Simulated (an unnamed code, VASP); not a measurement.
# Cross-check of ZrPtSe2S2 (1T-PtSSe under 1T-ZrSSe, AC) between VASP and the unnamed code

One calculation is typed for both programs; each brings its own data sets. How far apart do they land? The cell is taken from a series of runs on this material, whose earlier steps may have relaxed, scaled, displaced or heated it; both programs get it as it stands.

Calculated with the unnamed code; plane waves, with VASP 6.6.1 beside it; PBE with D3(BJ).

**1. Set-up**

The cell holds 6 atoms: 2 Se, 1 Pt, 2 S and 1 Zr. Its edges and angles: a = 3.658 Å, b = 3.658 Å, c = 27.066 Å, α = 90.0°, β = 90.0°, γ = 120.0°. Vacuum lies along c.

**2. The unnamed code: single point, PBE with D3(BJ)**

The unnamed code runs on its default PAW (the set named soft_2) files.

With cell and atoms fixed, the geometry can't cause a difference; cores, projectors, grids and the points listed under the comparison can.

File input.yaml:

```yaml
crystal:
  lattice:
    - [3.6579548745, 0.0, 0.0]
    - [-1.8289774373, 3.1678818472, 0.0]
    - [0.0, 0.0, 27.0657167099]
  atoms:
    - { symbol: Se, position: [0.6666666667, 0.3333333333, 0.3325239858] }
    - { symbol: Pt, position: [0.0, 0.0, 0.3817215911] }
    - { symbol: S, position: [0.3333333333, 0.6666666667, 0.4258743167] }
    - { symbol: Se, position: [0.3333333333, 0.6666666667, 0.553479875] }
    - { symbol: Zr, position: [0.6666666667, 0.3333333333, 0.6148359264] }
    - { symbol: S, position: [0.0, 0.0, 0.6674760142] }
kpoints:
  mp_grid: { grid: [18, 18, 1] }
  band_path:
    path: [[0, 0, 0], [0.5, 0, 0], [0.33333333, 0.33333333, 0], [0, 0, 0]]
    npoints: 16
hamiltonian:
  xc: pbe
  dispersion: d3bj
scf:
  occupations: { method: fermi_dirac, width: 0.02585 }
  convergence: { dr2_threshold: 1.0e-10 }
efield:
  axis: 3
  dipole_correction: true
  ramp_position: 0.97
  ramp_width: 0.06
  amplitude: 0
output:
  dos: { projected: true, e_range: [-6, 5] }
  write_potential: true
  write_density: true
  volumetric_format: npy
  elf: true
```

On the command line:

```console
$ dft run input.yaml --threads 2 --pin off --max-ram 3072MiB --backend cpu --events-out ev --progress --plain --runs-dir out
```

Numbers of over 12 decimals in the logs are rounded to 6 here.

Output:

```text
Engine: dft, x86_64-unknown-linux-gnu
Pseudopotentials: kind: paw
Pseudopotential: Se, paw, valence charge 16, recommended cutoff 420 eV (normal), Se.paw
Pseudopotential: Pt, paw, valence charge 18, recommended cutoff 420 eV (normal), Pt.paw
Pseudopotential: S, paw, valence charge 6, recommended cutoff 420 eV (normal), S.paw
Pseudopotential: Zr, paw, valence charge 12, recommended cutoff 420 eV (normal), Zr.paw
Functional definition: PBE
  parameter kappa = 0.804
  parameter beta = 0.066725
  exchange = pbe_x(kappa = kappa, mu = beta*pi^2/3)
  correlation = pbe_c(beta = beta)
Crystal: 6 atoms, lattice volume = 313.637 Å³
Basis set: ecut = 420 eV, 6067 PW (Γ)
Bands: 45, of which v1, the nominal top of the filled ones, is band 37 counted from 1 (36 counted from 0)
Symmetry: 6 space group operations
Space group: P3m1 (ITA 156), of the structure as read, at distance tolerance 6.8e-5 Å
k-points: 37 of 324 (time reversal used)
Non-local potential: Se, projectors of the file, l = 0: 2, l = 1: 2, l = 2: 3, l = 3: 1
Non-local potential: Pt, projectors of the file, l = 0: 3, l = 1: 2, l = 2: 2, l = 3: 1
Non-local potential: S, projectors of the file, l = 0: 2, l = 1: 2, l = 2: 2
Non-local potential: Zr, projectors of the file, l = 0: 3, l = 1: 2, l = 2: 2, l = 3: 2
PAW form: soft (Blöchl's): semilocal exchange-correlation on the pseudo side does not see the compensation charge
PAW one-centre angular grid: Se, 590 points (default); XC on 64 Gauss nodes
PAW one-centre angular grid: Pt, 590 points (default); XC on 64 Gauss nodes
PAW one-centre angular grid: S, 110 points (default); XC on 64 Gauss nodes
PAW one-centre angular grid: Zr, 590 points (default); XC on 64 Gauss nodes
Initial density: superposition of atomic densities (neutral atoms: chi_scale 0, normalization atom), corrected by the library's trained network
Initial wavefunctions: pseudopotential atomic-orbital guess
Functional: x = pbe(κ = 0.804, μ = 0.219515), c = pbe(β = 0.066725)
SCF iter   1: F=—  HF=-29456.428391 eV  |F-HF|=—  |Δ(HF+E_count)|=         —  Δρ=1.54e-3  dr2=1.35e-2  ethr=1.77e-3  p=-0.054 e·Å  D=-3.12e-2 V/Å  ΔV_dip=0.85 eV  dr2_dipole=2.80e-3  V_vac-E_F(+/−)=5.46/4.61 eV  ⟨swp⟩=8.1  Hψ=6907  notcnv=0  defer=2
efield: sawtooth ramp at fractional position 0.9700 (set: `efield.ramp_position`, or a place that a band, a saddle search or an elastic batch's reference lends), width 0.0600; the density the first Hamiltonian is built on has a dipole p = -0.054 e·Å; the dipole correction subtracts the counter field D = -3.12e-2 V/Å, which shifts the + side's vacuum level by +0.85 eV against the − side's; the planar-averaged density in the ramp window peaks in size at 1.6e-5 e/Å³
preconditioner: auto → Resta (q_TF=auto, 2.145 Å⁻¹)  ε∞=3.5  [insulator: Δε(μ)=0.509 eV  Ē_g=8.255 eV  σ=0.026 eV  W_gap=1.00  n_scr=60 (ndim 8)  ℏωp=12.9 eV  f_vac=0.562  D(μ)=0.00/eV (n_scr^D=0)  ε∞_Penn≈3.5  vacuum switching on, ρ_ref=4.9e-3 e/Å³]
SCF iter   2: F=—  HF=-29456.430014 eV  |F-HF|=—  |Δ(HF+E_count)|=   1.62e-3  Δρ=9.59e-4  dr2=1.06e-2  ethr=1.82e-5  p=-0.041 e·Å  D=-2.34e-2 V/Å  ΔV_dip=0.63 eV  dr2_dipole=4.00e-3  V_vac-E_F(+/−)=5.43/4.80 eV  ⟨swp⟩=2.2  Hψ=3199  notcnv=0  defer=107
SCF iter   3: F=—  HF=-29456.429123 eV  |F-HF|=—  |Δ(HF+E_count)|=   8.92e-4  Δρ=5.98e-4  dr2=1.43e-3  ethr=1.43e-5  p=-0.051 e·Å  D=-2.94e-2 V/Å  ΔV_dip=0.80 eV  dr2_dipole=1.10e-4  V_vac-E_F(+/−)=5.47/4.67 eV  ⟨swp⟩=2.0  Hψ=2023  notcnv=0  defer=107
SCF iter   4: F=—  HF=-29456.429590 eV  |F-HF|=—  |Δ(HF+E_count)|=   4.67e-4  Δρ=2.24e-4  dr2=6.85e-4  ethr=1.93e-6  p=-0.052 e·Å  D=-2.98e-2 V/Å  ΔV_dip=0.81 eV  dr2_dipole=5.03e-6  V_vac-E_F(+/−)=5.49/4.68 eV  ⟨swp⟩=2.0  Hψ=2236  notcnv=0  defer=107
SCF iter   5: F=—  HF=-29456.429604 eV  |F-HF|=—  |Δ(HF+E_count)|=   1.47e-5  Δρ=7.64e-5  dr2=2.61e-5  ethr=9.26e-7  p=-0.052 e·Å  D=-2.98e-2 V/Å  ΔV_dip=0.81 eV  dr2_dipole=2.05e-8  V_vac-E_F(+/−)=5.49/4.68 eV  ⟨swp⟩=2.0  Hψ=1864  notcnv=0  defer=107
SCF iter   6: F=—  HF=-29456.429609 eV  |F-HF|=—  |Δ(HF+E_count)|=   4.40e-6  Δρ=3.78e-5  dr2=6.04e-6  ethr=3.52e-8  p=-0.052 e·Å  D=-3.01e-2 V/Å  ΔV_dip=0.81 eV  dr2_dipole=2.76e-8  V_vac-E_F(+/−)=5.50/4.68 eV  ⟨swp⟩=2.0  Hψ=2228  notcnv=0  defer=107
SCF iter   7: F=—  HF=-29456.429792 eV  |F-HF|=—  |Δ(HF+E_count)|=   1.84e-4  Δρ=1.94e-5  dr2=1.84e-6  ethr=8.16e-9  p=-0.052 e·Å  D=-3.02e-2 V/Å  ΔV_dip=0.82 eV  dr2_dipole=1.54e-7  V_vac-E_F(+/−)=5.50/4.68 eV  ⟨swp⟩=2.0  Hψ=2249  notcnv=0  defer=107
SCF iter   8: F=—  HF=-29456.429792 eV  |F-HF|=—  |Δ(HF+E_count)|=   1.53e-7  Δρ=7.52e-6  dr2=2.76e-7  ethr=2.48e-9  p=-0.053 e·Å  D=-3.03e-2 V/Å  ΔV_dip=0.82 eV  dr2_dipole=1.32e-8  V_vac-E_F(+/−)=5.50/4.68 eV  ⟨swp⟩=2.0  Hψ=2108  notcnv=0  defer=107
SCF iter   9: F=—  HF=-29456.429792 eV  |F-HF|=—  |Δ(HF+E_count)|=   1.20e-7  Δρ=4.03e-6  dr2=1.10e-7  ethr=3.72e-10  p=-0.053 e·Å  D=-3.04e-2 V/Å  ΔV_dip=0.82 eV  dr2_dipole=1.61e-10  V_vac-E_F(+/−)=5.50/4.68 eV  ⟨swp⟩=2.0  Hψ=2171  notcnv=0  defer=107
SCF iter  10: F=—  HF=-29456.429792 eV  |F-HF|=—  |Δ(HF+E_count)|=  3.64e-10  Δρ=1.18e-6  dr2=4.25e-9  ethr=1.49e-10  p=-0.053 e·Å  D=-3.04e-2 V/Å  ΔV_dip=0.82 eV  dr2_dipole=3.32e-12  V_vac-E_F(+/−)=5.50/4.68 eV  ⟨swp⟩=2.0  Hψ=2072  notcnv=0  defer=107
SCF iter  11: F=—  HF=-29456.429792 eV  |F-HF|=—  |Δ(HF+E_count)|=   6.15e-9  Δρ=4.06e-7  dr2=1.32e-9  ethr=5.75e-12  p=-0.053 e·Å  D=-3.04e-2 V/Å  ΔV_dip=0.82 eV  dr2_dipole=2.92e-10  V_vac-E_F(+/−)=5.50/4.68 eV  ⟨swp⟩=2.0  Hψ=2255  notcnv=0  defer=107
SCF iter  12: F=—  HF=-29456.429792 eV  |F-HF|=—  |Δ(HF+E_count)|=  4.87e-10  Δρ=1.36e-7  dr2=2.25e-10  ethr=1.79e-12  p=-0.053 e·Å  D=-3.04e-2 V/Å  ΔV_dip=0.82 eV  dr2_dipole=8.39e-11  V_vac-E_F(+/−)=5.50/4.68 eV  ⟨swp⟩=2.0  Hψ=2047  notcnv=0  defer=107
SCF iter  13: F=-29456.429792 eV  HF=-29456.429792 eV  |F-HF|=1.09e-10  |Δ(HF+E_count)|=  1.09e-11  Δρ=5.43e-8  dr2=1.12e-11  ethr=1.00e-12  p=-0.053 e·Å  D=-3.04e-2 V/Å  ΔV_dip=0.82 eV  dr2_dipole=4.81e-13  V_vac-E_F(+/−)=5.50/4.68 eV  ⟨swp⟩=9.2  Hψ=4293  notcnv=0
SCF 1 converged in 13 iterations: F = -29456.429792 eV  dr2 = 1.12e-11
  greatest PAW one-centre occupation: 1.000 electrons in one spin orbital (limit 2), on the Pt atom at site 1 (counted from 0), in its partial waves of l = 0
NSCF: frozen V_eff on 49 k-points
efield: sawtooth ramp at fractional position 0.9700 (kept from the solve that this one continues, or follows in the run), width 0.0600; the density the first Hamiltonian is built on has a dipole p = -0.053 e·Å; the dipole correction subtracts the counter field D = -3.04e-2 V/Å, which shifts the + side's vacuum level by +0.82 eV against the − side's; the planar-averaged density in the ramp window peaks in size at 1.2e-5 e/Å³
WARN: The output density's exchange-correlation potential varies sharply where the density is thin. Do not read a vacuum level from v_tot or v_xc, or from such a field of the output density. On a cell that repeats whose density bears no net charge and no dipole along the vacuum's axis use v_es (v_loc + v_h of the components); under efield.dipole_correction with no amplitude use v_es + v_field, which holds any externa [...]
SCF converged after 13 iterations
Free energy (F): -29456.429792 eV
Harris-Foulkes:  -29456.429792 eV  (|F-HF|=1.09e-10)
Internal energy: -29456.429791 eV  (E = F + TS)
E sigma→0 (E₀):  -29456.429792 eV
Entropy (-TS):   -0.000001 eV (-0.000 meV/atom)
Fermi energy:    1.196350 eV
Dipole field:    D = -0.030398 V/Å  (p = -0.052688 e·Å, saw-weighted, corrected)
Work function:   Φ+ = 5.5018 eV   Φ− = 4.6790 eV
Levels:          The Fermi level and band energies are counted from a zero that moves with the ramp; work functions are not
--- Per-component energies (eV) ---
  E_band       = -1856.678297
  E_kinetic    = 1420.545012
  E_local      = -76071.519098  (includes V_loc(G=0)·N_el)
  E_nonlocal   = -857.535930
  E_hartree    = 37229.696304
  E_xc         = -826.952820
  E_vxc        = -865.990147  (∫ρ·V_xc dr)
  E_paw        = -17430.262513  (= ΣΔE_a)
  E_vpaw       = 60.086115  (= ΣTr[D̂ρ^β])
  E_aug_tail   = -0.000946  (compensation charges beyond the density's cutoff)
  E_efield     = 0.000801  (sawtooth field / dipole correction)
  E_vefield    = -1.656091  (∫n·V_field dr)
  E_ewald      = 27081.486280
  E_disp       = -1.886879  (pairwise vdW)
  E_smearing   = -0.000001  (= −TS)
  E_closure    = -0.000000  (closes the sum)
  Σ components = -29456.429792   (vs F -29456.429792, Δ=0.00e0)
--- Band table (eV; the first three rows and the last of 37) ---
  k-point 0: bands = [... 33 lower, 0.0673, 0.2043, 0.9605, 0.9605, 2.2026, 2.2026, 2.8818, 3.2996, ... 4 higher]
  k-point 1: bands = [... 33 lower, 0.0782, 0.3596, 0.6785, 0.8352, 2.2575, 2.3442, 2.9512, 3.0747, ... 4 higher]
  k-point 2: bands = [... 33 lower, 0.0899, 0.0982, 0.5378, 0.5762, 2.2533, 2.5686, 2.6486, 3.1129, ... 4 higher]
  k-point 36: bands = [... 33 lower, -1.3124, -1.1477, -0.7733, -0.3892, 1.9315, 2.4061, 3.0627, 3.4757, ... 4 higher]
```

Elapsed: 96 s, on 2 threads of Intel Xeon at 2.50GHz (Skylake/Cascade Lake), shared host; peak memory 0.93 GiB.

Reading the cycles: dr2 is the Hartree energy of the density residual (eV), the measure of convergence; HF is the Harris–Foulkes estimate of the energy, which meets the free energy F at convergence.

**3. VASP: single point, PBE with D3(BJ)**

The same cell, functional, mesh and smearing now go to VASP, with its own data sets.

Lines of VASP's logs that name or quote its potential files are left out.

File INCAR:

```
SYSTEM = ZrPtSe2S2
PREC = Accurate
ENCUT = 400
EDIFF = 1E-06
NELM = 120
ISMEAR = -1
SIGMA = 0.02585
LREAL = .FALSE.
ALGO = Normal
GGA = PE
IVDW = 12
NBANDS = 29
LASPH = .TRUE.
LORBIT = 11
LWAVE = .FALSE.
LCHARG = .FALSE.
ISIF = 2
LDIPOL = .TRUE.
IDIPOL = 3
DIPOL = 0.5 0.5 0.495
LVHAR = .TRUE.
GGA_COMPAT = .FALSE.
EFERMI = MIDGAP
NELMDL = -8
KPAR = 2
```

File POSCAR:

```
ZrPtSe2S2
1.0
    3.6579548745      0.0000000000      0.0000000000
   -1.8289774373      3.1678818472      0.0000000000
    0.0000000000      0.0000000000     27.0657167099
Se Pt S Zr
2 1 2 1
Direct
    0.6666666667      0.3333333333      0.3325239858
    0.3333333333      0.6666666667      0.5534798750
    0.0000000000      0.0000000000      0.3817215911
    0.3333333333      0.6666666667      0.4258743167
    0.0000000000      0.0000000000      0.6674760142
    0.6666666667      0.3333333333      0.6148359264
```

File KPOINTS:

```
Automatic mesh
0
Gamma
18 18 1
0 0 0
```

The projector-augmented-wave data sets are Se, Pt, S and Zr_sv (PBE family, release 64).

On the command line:

```console
$ mpirun -np 2 vasp_std
```

Output:

```text
[banner, memory and clock lines left out]
running    2 mpi-ranks, on    1 nodes
 distrk:  each k-point on    1 cores,    2 groups
 distr:  one band on    1 cores,    1 groups

 POSCAR found type information on POSCAR SePtS Zr
 POSCAR found :  4 types and       6 ions
 LDA part: xc-table for (Slater+PW92), standard interpolation
 POSCAR, INCAR and KPOINTS ok, starting setup
 FFT: planning ... GRIDC
 FFT: planning ... GRID_SOFT
 FFT: planning ... GRID
 WAVECAR not read
 entering main loop
       N       E                     dE             d eps       ncg     rms          rms(c)
DAV:   1     0.336460100530E+03    0.33646E+03   -0.17125E+04  2362   0.105E+03
DAV:   2    -0.148911646189E+01   -0.33795E+03   -0.32834E+03  2876   0.257E+02
DAV:   3    -0.362185273046E+02   -0.34729E+02   -0.34053E+02  3135   0.809E+01
DAV:   4    -0.381028980620E+02   -0.18844E+01   -0.18738E+01  3450   0.166E+01
DAV:   5    -0.381905243822E+02   -0.87626E-01   -0.87602E-01  3023   0.236E+00
DAV:   6    -0.381920544650E+02   -0.15301E-02   -0.15300E-02  3087   0.412E-01
DAV:   7    -0.381921177248E+02   -0.63260E-04   -0.63259E-04  3318   0.642E-02
DAV:   8    -0.381921195111E+02   -0.17864E-05   -0.17865E-05  2919   0.124E-02    0.210E+01
DAV:   9    -0.355602499204E+02    0.26319E+01   -0.11965E+01  2321   0.234E+01    0.117E+01
DAV:  10    -0.353717096561E+02    0.18854E+00   -0.28688E+00  2481   0.121E+01    0.478E+00
DAV:  11    -0.352691402514E+02    0.10257E+00   -0.44218E-01  2578   0.526E+00    0.153E+00
DAV:  12    -0.352718641744E+02   -0.27239E-02   -0.79884E-02  2494   0.170E+00    0.636E-01
DAV:  13    -0.352694606326E+02    0.24035E-02   -0.12103E-02  2535   0.790E-01    0.240E-01
DAV:  14    -0.352693802818E+02    0.80351E-04   -0.20324E-03  2804   0.259E-01    0.937E-02
[...]
DAV:  22    -0.352694733349E+02   -0.16733E-04   -0.19471E-06  2003   0.420E-03    0.162E-03
DAV:  23    -0.352694899756E+02   -0.16641E-04   -0.56603E-07  1700   0.248E-03    0.962E-04
DAV:  24    -0.352694949954E+02   -0.50198E-05   -0.48120E-07  1711   0.171E-03    0.671E-04
DAV:  25    -0.352695027331E+02   -0.77377E-05   -0.24512E-07  1531   0.133E-03    0.454E-04
DAV:  26    -0.352695077100E+02   -0.49769E-05   -0.29917E-07  1587   0.158E-03    0.308E-04
DAV:  27    -0.352695091340E+02   -0.14240E-05   -0.57314E-08  1493   0.789E-04    0.182E-04
DAV:  28    -0.352695102280E+02   -0.10940E-05   -0.56654E-08  1448   0.558E-04    0.881E-05
DAV:  29    -0.352695105022E+02   -0.27420E-06   -0.16908E-08  1383   0.320E-04
   1 F= -.37156146E+02 E0= -.37156146E+02  d E =-.812948E-06
```

OUTCAR, selected parts (step 3):

```text
ion  position               nearest neighbor table
   1  0.667  0.333  0.333-   3 2.50   3 2.50   3 2.50
   2  0.333  0.667  0.553-   6 2.69   6 2.69   6 2.69
   3  0.000  0.000  0.382-   4 2.43   4 2.43   4 2.43   1 2.50   1 2.50   1 2.50
   4  0.333  0.667  0.426-   3 2.43   3 2.43   3 2.43
   5  0.000  0.000  0.667-   6 2.55   6 2.55   6 2.55
   6  0.667  0.333  0.615-   5 2.55   5 2.55   5 2.55   2 2.69   2 2.69   2 2.69

  LATTYP: Found a hexagonal cell.
 ALAT       =     3.6579548745
 C/A-ratio  =     7.3991390377

 Subroutine GETGRP returns: Found  6 space group operations
 (whereof  6 operations were pure point group operations)

The static configuration has the point symmetry C_3v.

 Found     37 irreducible k-points:

   k-points           NKPTS =     37   k-points in BZ     NKDIM =     37   number of bands    NBANDS=     29

   dimension x,y,z NGX =    24 NGY =   24 NGZ =  180
   dimension x,y,z NGXF=    48 NGYF=   48 NGZF=  360

   ENCUT  =  400.0 eV  29.40 Ry    5.42 a.u.   5.97  5.97 44.14*2*pi/ulx,y,z

   NELECT =      46.0000    total number of electrons

 k-points in reciprocal lattice and weights: Automatic mesh
   0.00000000  0.00000000  0.00000000       0.003
   0.05555556  0.00000000  0.00000000       0.019
   0.11111111  0.00000000  0.00000000       0.019
   0.16666667  0.00000000  0.00000000       0.019
   0.22222222  0.00000000  0.00000000       0.019
   0.27777778  0.00000000  0.00000000       0.019
   0.33333333  0.00000000  0.00000000       0.019
   0.38888889  0.00000000  0.00000000       0.019
   0.44444444  0.00000000  0.00000000       0.019
[...]
0.33333333  0.27777778  0.00000000       0.037
   0.33333333  0.33333333  0.00000000       0.006

 dipolmoment           0.000000      0.000000      0.050795 electrons x Angstroem

 average (electrostatic) potential at core
       1 -59.6751       2 -58.3219       3 -75.7411       4 -92.8249       5 -91.8495
       6 -85.0869

 E-fermi :  -0.6457

 k-point     1 :       0.0000    0.0000    0.0000
  band No.  band energies     occupation
    ...
     19      -1.7564      2.00000
     20      -1.7564      2.00000
     21      -1.6326      2.00000
     22      -0.8804      1.99977
     23      -0.8804      1.99977
     24       0.3631      0.00000
     25       0.3631      0.00000
     26       1.0395      0.00000
     27       1.4680      0.00000
     28       1.4680      0.00000
    ...

 k-point     2 :       0.0556    0.0000    0.0000
  band No.  band energies     occupation
    ...
     19      -1.8631      2.00000
     20      -1.7457      2.00000
     21      -1.4742      2.00000
     22      -1.1623      2.00000
     23      -1.0057      2.00000
     24       0.4178      0.00000
     25       0.5048      0.00000
     26       1.1093      0.00000
     27       1.2432      0.00000
     28       1.4134      0.00000
    ...

 k-point     3 :       0.1111    0.0000    0.0000
  band No.  band energies     occupation
    ...
     19      -1.9332      2.00000
     20      -1.7397      2.00000
     21      -1.7344      2.00000
     22      -1.2964      2.00000
     23      -1.2648      2.00000
     24       0.4132      0.00000
     25       0.7371      0.00000
     26       0.8094      0.00000
     27       1.2815      0.00000
     28       1.2993      0.00000
    ...

 Edisp (eV)   -1.88664

  Total      -0.10802    -0.10802    -0.06239     0.00000     0.00000     0.00000
  in kB      -0.55179    -0.55179    -0.31873     0.00000     0.00000     0.00000
  external pressure =       -0.47 kB  Pullay stress =        0.00 kB

  energy-cutoff  :      400.00
  volume of cell :      313.64
      direct lattice vectors                 reciprocal lattice vectors
     3.657954875  0.000000000  0.000000000     0.273376801  0.157834169  0.000000000
    -1.828977437  3.167881847  0.000000000     0.000000000  0.315668339  0.000000000
     0.000000000  0.000000000 27.065716710     0.000000000  0.000000000  0.036947110

 POSITION                                       TOTAL-FORCE (eV/Angst)
 -----------------------------------------------------------------------------------
      1.82898      1.05596      9.00000        -0.000000     -0.000000      0.002345
     -0.00000      2.11192     14.98033        -0.000000     -0.000000     -0.018416
      0.00000      0.00000     10.33157        -0.000000     -0.000000      0.025597
     -0.00000      2.11192     11.52659         0.000000     -0.000000     -0.028514
      0.00000      0.00000     18.06572        -0.000000      0.000000      0.012409
      1.82898      1.05596     16.64098         0.000000      0.000000      0.006580
 -----------------------------------------------------------------------------------
    total drift:                               -0.000001     -0.000000     -0.000723

  FREE ENERGIE OF THE ION-ELECTRON SYSTEM (eV)
  ---------------------------------------------------
  free  energy   TOTEN  =       -37.1561461451 eV

  energy  without entropy=      -37.1561453321  energy(sigma->0) =      -37.15614574

 vacuum level on the upper side and lower side of the slab         4.846         4.053

 total charge
# of ion       s       p       d       tot
------------------------------------------
    1        1.478   2.261   0.060   3.798
    2        1.468   2.397   0.030   3.895
    3        0.678   0.724   7.977   9.378
    4        1.362   2.255   0.000   3.617
    5        1.345   2.419   0.000   3.764
    6        2.173   6.020   1.477   9.669
--------------------------------------------------
tot          8.503  16.076   9.543  34.122

[... 3 further parts left out ...]
```

**4. Side by side**

Known differences besides the potentials themselves: the data sets hold 74 valence electrons in the unnamed code (on its default PAW (the set named soft_2) files) and 46 in VASP; the cutoff is 420 eV in the unnamed code and 400 eV in VASP. Total energies have different zeros and are not compared.

Both answers:

| quantity | unnamed code | VASP | difference |
| --- | --- | --- | --- |
| gap on the k mesh (eV) | 0.498 | 0.496 | +0.002 |

A gap on the mesh is an upper bound, since the band edges may lie between its points; neither run holds spin-orbit coupling, which can move the band edges of a compound of Pt. Where the cell holds vacuum, a pressure given here is an average over it and none of the material.

**5. Outcome**

```json
{"difference in gap on the k mesh (single point, PBE with D3(BJ))": "0.0024 eV"}
```

What this shows: The difference in gap on the k mesh is 0.0024 eV (single point, PBE with D3(BJ)), within the 0.08 eV picked in this series as the mark of a large difference. The data sets hold unlike numbers of valence electrons (74 in the unnamed code and 46 in VASP), so part of the differences may come from the potentials. How closely two codes agree says nothing of how well the functional describes the real material.

[Lines on the potential files, build, host, timing and source positions are cut from VASP's logs without a mark.]

[Logs are printed without paths, hosts, clocks, repeated set-up lines and the standing remarks that a program may print on its own settings, such as how far it seeks lower states.]

[Hosts, paths, dates, database ids (printed as entryN), source tags and the programs' standing remarks are cut or masked in the printed files.]

[VASP runs that did not converge can be left out without a line of their own.]
